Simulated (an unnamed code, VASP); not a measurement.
# BAs: VASP beside the unnamed code, part 2 of 2

Wanted: the spread between two codes on one cell, functional and k mesh. The structure shown is the end of the unnamed-code relaxation below.

VASP 6.6.1 and the unnamed code.

So far. Step 3 (VASP: single point, PBEsol, pair 1): The run ends at a pressure of 8.14 GPa.

### 6. VASP: single point, PBEsol, pair 2

Level of this step: PBEsol; plane waves and PAW (As, B) (VASP).

The same cell, functional, mesh and smearing now go to VASP, with its own data sets.

Input file INCAR:

```
SYSTEM = BAs
PREC = Accurate
ENCUT = 500
EDIFF = 1E-06
NELM = 120
ISMEAR = -1
SIGMA = 0.02
LREAL = .FALSE.
ALGO = Normal
GGA = PS
NBANDS = 14
LORBIT = 11
LWAVE = .FALSE.
LCHARG = .FALSE.
ISIF = 2
LASPH = .TRUE.
GGA_COMPAT = .FALSE.
EFERMI = MIDGAP
KPAR = 2
```

Input file POSCAR:

```
BAs
1.0
    3.3374909700      0.0000000000      0.0000000000
    0.0000000000      3.3374909700      0.0000000000
    0.0000000000      0.0000000000      4.7914351846
As B
2 2
Direct
    0.5000000000      0.0000000000      0.7500000000
    0.0000000000      0.5000000000      0.2500000000
    0.0000000000      0.0000000000      0.0000000000
    0.5000000000      0.5000000000      0.5000000000
```

Input file KPOINTS:

```
Automatic mesh
0
Gamma
8 8 6
0 0 0
```

PAW data sets: As and B (PBE family, release 64).

Run with:

```
$ mpirun -np 2 vasp_std
```

Numbers of over 12 decimals in the logs are rounded to 6 here.

The log of the run:

```text
[banner, memory and clock lines left out]
running    2 mpi-ranks, on    1 nodes
[...]
[... a notice as in an earlier step ...]

 LDA part: xc-table for (Slater+PW92), standard interpolation
 POSCAR, INCAR and KPOINTS ok, starting setup
[...]
entering main loop
       N       E                     dE             d eps       ncg     rms          rms(c)
DAV:   1     0.378949650021E+02    0.37895E+02   -0.65957E+03  1680   0.977E+02
DAV:   2    -0.229201034463E+02   -0.60815E+02   -0.55383E+02  2344   0.153E+02
DAV:   3    -0.256666577830E+02   -0.27466E+01   -0.27260E+01  2232   0.334E+01
DAV:   4    -0.256852086750E+02   -0.18551E-01   -0.18547E-01  1890   0.298E+00
[...]
DAV:  10    -0.243892175341E+02   -0.10702E-03   -0.27113E-04  2022   0.951E-02    0.221E-02
DAV:  11    -0.243892248410E+02   -0.73069E-05   -0.15314E-05  2136   0.290E-02    0.144E-02
DAV:  12    -0.243892240434E+02    0.79767E-06   -0.26474E-06  1776   0.913E-03
   1 F= -.24389224E+02 E0= -.24389224E+02  d E =-.632138E-12
```

OUTCAR, selected parts (step 6):

```text
  Total        1.4131945      1.4131945      0.3325339      0.0000000     -0.0000000      0.0000000
  in kB       42.4235216     42.4235216      9.9825322      0.0000000     -0.0000000      0.0000000
  external PRESSURE =      31.6098585 kB  Pullay stress =       0.0000000 kB

 POSITION                                       TOTAL-FORCE (eV/Angst)
 -----------------------------------------------------------------------------------
      1.66875      0.00000      3.59358         0.000000     -0.000000     -0.000000
      0.00000      1.66875      1.19786        -0.000000     -0.000000     -0.000000
      0.00000      0.00000      0.00000        -0.000000     -0.000000     -0.000000
      1.66875      1.66875      2.39572        -0.000000      0.000000      0.000000
 -----------------------------------------------------------------------------------
    total drift:                                0.000000      0.000000     -0.000000

  FREE ENERGIE OF THE ION-ELECTRON SYSTEM (eV)
  ---------------------------------------------------
  free  energy   TOTEN  =       -24.3892240434 eV

  energy  without entropy=      -24.3892240434  energy(sigma->0) =      -24.38922404

[... 1 part as in an earlier step ...]

[... 2 further parts left out ...]
[key lines of the parts left out:]
E-fermi :   6.8070
```

The run ends at a pressure of 3.16 GPa.

### 7. Differences

What differs besides the data sets and the points named for the pairs above, as far as they apply: the data sets hold 36 valence electrons in the unnamed code (on its PAW soft_1 files) and 16 in VASP. Total energies have different zeros and are not compared.

The two programs side by side:

```csv
quantity,unnamed code,VASP,difference
pressure (GPa),2.19,3.16,-0.97
gap on the k mesh (eV),0.967,0.957,+0.010
```

A gap on the mesh is an upper bound, since the band edges may lie between its points.

### 8. The unnamed code: relaxation, PBEsol

This run makes the geometry at which the two programs are then compared. The cell compared in this pair holds 54.18 Å³, against 53.37 Å³ for the pair before.

The structure compared here is the end of the unnamed-code relaxation.

Input file input.yaml:

```yaml
crystal:
  lattice:
    - [3.371203, 0.0, 0.0]
    - [0.0, 3.371203, 0.0]
    - [0.0, 0.0, 4.767601]
  atoms:
    - { symbol: As, position: [0.5, 0.0, 0.75] }
    - { symbol: As, position: [0.0, 0.5, 0.25] }
    - { symbol: B, position: [0.0, 0.0, 0.0] }
    - { symbol: B, position: [0.5, 0.5, 0.5] }
kpoints:
  mp_grid: { grid: [8, 8, 6] }
scf:
  occupations: { method: fermi_dirac, width: 0.02 }
hamiltonian:
  xc: pbesol
  pseudopotentials: { kind: paw, paw: { folder: soft_1 }, xc_functional: pbe }
basis:
  ecutwfc: 600
output:
  forces: true
  stress: true
relax:
  f_tol: 0.005
  max_steps: 70
  cell: { stress_tol: 0.02, p_target: 0, fix: [a, b, alpha, beta, gamma] }
```

Run with:

```
$ dft run input.yaml --threads 8 --pin off --max-ram 18432MiB --backend cpu --events-out ev --progress --plain --runs-dir out
```

The log of the run:

```text
[...]
Crystal: 4 atoms, lattice volume = 54.184 Å³
Basis set: ecut = 600 eV, 1827 PW (Γ), exchange–correlation on 54×54×80 points (8 copies of the dense FFT grid, shifted against one another)
Bands: 22, of which v1, the nominal top of the filled ones, is band 18 counted from 1 (17 counted from 0)
Symmetry: 16 space group operations
[...]
k-points: 60 of 384 (time reversal used)
[...]
0.000000       0.000000       0.002051
  P = ⅓ Tr σ = 0.0201 GPa (0.201 kbar)
--- Relaxed structure (2 steps of the walk, 2 accepted, 1 SCFs on fresh bases) ---
[...]
cell:  # Å, volume = 54.1782 Å³
    - [3.371203, 0.0, 0]
    - [0.0, 3.371203, 0]
    - [0, 0, 4.767106]
  atoms:
    - { symbol: As, position: [0.500000, 0, 0.75] }
    - { symbol: As, position: [0, 0.500000, 0.25] }
    - { symbol: B, position: [0, 0, 0] }
    - { symbol: B, position: [0.500000, 0.500000, 0.5] }
[key lines of the parts left out:]
SCF converged after 4 iterations
Free energy (F): -9931.549893 eV
Fermi energy:    11.241184 eV
```

Together with a second run for the bands (not shown), it took 13 s on 8 threads of Arm Neoverse N1, shared host.

### 9. VASP: single point, PBEsol, pair 3

The same cell, functional, mesh and smearing now go to VASP, with its own data sets.

INCAR is that of step 6.

Input file POSCAR:

```
BAs
1.0
    3.3712030000      0.0000000000      0.0000000000
    0.0000000000      3.3712030000      0.0000000000
    0.0000000000      0.0000000000      4.7671057636
As B
2 2
Direct
    0.5000000000      0.0000000000      0.7500000000
    0.0000000000      0.5000000000      0.2500000000
    0.0000000000      0.0000000000      0.0000000000
    0.5000000000      0.5000000000      0.5000000000
```

KPOINTS is that of step 6.

Run with:

```
$ mpirun -np 2 vasp_std
```

The log of the run:

```text
[... set-up lines as in an earlier step ...]
 entering main loop
       N       E                     dE             d eps       ncg     rms          rms(c)
DAV:   1     0.385783040507E+02    0.38578E+02   -0.67333E+03  1680   0.978E+02
DAV:   2    -0.227101953351E+02   -0.61288E+02   -0.56060E+02  2288   0.155E+02
DAV:   3    -0.256216994817E+02   -0.29115E+01   -0.28834E+01  2240   0.340E+01
DAV:   4    -0.256433707531E+02   -0.21671E-01   -0.21665E-01  1914   0.308E+00
[...]
DAV:  10    -0.244050807019E+02   -0.11109E-03   -0.27502E-04  2004   0.956E-02    0.224E-02
DAV:  11    -0.244050874423E+02   -0.67403E-05   -0.16401E-05  2112   0.297E-02    0.136E-02
DAV:  12    -0.244050867357E+02    0.70650E-06   -0.27010E-06  1796   0.918E-03
   1 F= -.24405087E+02 E0= -.24405087E+02  d E =-.451970E-13
```

Parts of OUTCAR (step 9):

```text
  Total        0.3159498      0.3159498      0.3069524      0.0000000      0.0000000      0.0000000
  in kB        9.3433816      9.3433816      9.0773079      0.0000000      0.0000000      0.0000000
  external PRESSURE =       9.2546904 kB  Pullay stress =       0.0000000 kB

 POSITION                                       TOTAL-FORCE (eV/Angst)
 -----------------------------------------------------------------------------------
      1.68560      0.00000      3.57533        -0.000000     -0.000000      0.000000
      0.00000      1.68560      1.19178        -0.000000     -0.000000     -0.000000
      0.00000      0.00000      0.00000        -0.000000      0.000000      0.000000
      1.68560      1.68560      2.38355         0.000000      0.000000      0.000000
 -----------------------------------------------------------------------------------
    total drift:                                0.000000      0.000000      0.000000

  FREE ENERGIE OF THE ION-ELECTRON SYSTEM (eV)
  ---------------------------------------------------
  free  energy   TOTEN  =       -24.4050867357 eV

  energy  without entropy=      -24.4050867357  energy(sigma->0) =      -24.40508674

[... 1 part as in an earlier step ...]

[... 2 further parts left out ...]
[key lines of the parts left out:]
E-fermi :   6.6481
```

The run ends at a pressure of 0.93 GPa.

### 10. Comparison

What differs besides the data sets and the points named for the pairs above, as far as they apply: the data sets hold 36 valence electrons in the unnamed code (on its PAW soft_1 files) and 16 in VASP. Total energies have different zeros and are not compared.

The two programs side by side:

```csv
quantity,unnamed code,VASP,difference
pressure (GPa),0.02,0.93,-0.91
gap on the k mesh (eV),1.083,1.074,+0.010
```

A gap on the mesh is an upper bound, since the band edges may lie between its points.

### 11. Outcome

```json
{"difference in pressure (single point, PBEsol, pair 1)": "-1.1 GPa", "difference in gap on the k mesh (single point, PBEsol, pair 2)": "0.0096 eV", "difference in pressure (single point, PBEsol, pair 2)": "-0.97 GPa", "difference in gap on the k mesh (single point, PBEsol, pair 3)": "0.0097 eV", "difference in pressure (single point, PBEsol, pair 3)": "-0.91 GPa"}
```

**Reading.** The difference in pressure is -1.1 GPa (single point, PBEsol, pair 1), beyond the 1 GPa picked in this series as the mark of a large difference. The data sets hold unlike numbers of valence electrons (36 in the unnamed code and 16 in VASP), so part of the differences may come from the potentials. What causes the difference of the single point, PBEsol, pair 1 pair stays open here. 4 further pairs of this series are not shown here. Such differences can come from data sets, numerical settings and the points named under the comparisons, not from the functional's error against experiment.

[Lines on the potential files, build, host, timing and source positions are cut from VASP's logs without a mark.]

[Logs are printed without paths, hosts, clocks, repeated set-up lines and the standing remarks that a program may print on its own settings, such as how far it seeks lower states.]

[Hosts, paths, dates, database ids (printed as entryN), source tags and the programs' standing remarks are cut or masked in the printed files.]

[VASP runs that did not converge can be left out without a line of their own.]
